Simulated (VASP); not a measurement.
Method: PBEsol GGA, VASP's PBE PAW potentials (set 64) (plane waves; VASP).

VASP input:

INCAR:
```
SYSTEM = K2S
PREC = Accurate
ENCUT = 500
EDIFF = 1E-6
NELM = 100
ALGO = Normal
LREAL = .FALSE.
LASPH = .TRUE.
ISMEAR = 0
SIGMA = 0.05
GGA = PS
LWAVE = .FALSE.
LCHARG = .FALSE.
IBRION = 2
ISIF = 3
NSW = 40
EDIFFG = -0.02
PSTRESS = 100
```

File POSCAR:
```
K2S
1
    0.0000000000     3.3530135808     3.3530135808
    3.3530135808     0.0000000000     3.3530135808
    3.3530135808     3.3530135808     0.0000000000
K S
2 1
Direct
  0.2500000000   0.2500000000   0.2500000000
  0.7500000000   0.7500000000   0.7500000000
  0.0000000000   0.0000000000   0.0000000000
```

### KPOINTS
```
Automatic mesh
0
Gamma
6 6 6
0 0 0
```

POTCAR, in this order: K_sv S (PBE.64 set). Program: vasp_std.

Task: Estimate the energy per atom (σ→0) and band gap (on the k-mesh).

Result: 
- energy per atom (σ→0) = -3.094 eV/atom
- band gap (on the k-mesh) = 3.00 eV

OSZICAR:
```
...
DAV:  10    -0.928227862898E+01   -0.26362E-02   -0.97064E-03   624   0.527E-01    0.206E-01
DAV:  11    -0.928244692658E+01   -0.16830E-03   -0.47811E-04   760   0.107E-01    0.168E-01
DAV:  12    -0.928251069033E+01   -0.63764E-04   -0.65535E-04   560   0.149E-01    0.479E-02
DAV:  13    -0.928251112969E+01   -0.43937E-06   -0.38789E-05   776   0.412E-02    0.286E-02
DAV:  14    -0.928250914297E+01    0.19867E-05   -0.21867E-06   568   0.140E-02    0.740E-03
DAV:  15    -0.928251122085E+01   -0.20779E-05   -0.64493E-06   440   0.123E-02    0.217E-03
DAV:  16    -0.928251116274E+01    0.58114E-07   -0.34975E-07   568   0.401E-03
   1 F= -.45767991E+01 E0= -.45767991E+01  d E =-.457680E+01
```

The compound is K2S in the antifluorite structure. It was relaxed first under an external pressure of 10 GPa. With PSTRESS set, the F and E0 on the last line of OSZICAR are enthalpies, which include the PV term; the energy per atom leaves it out.
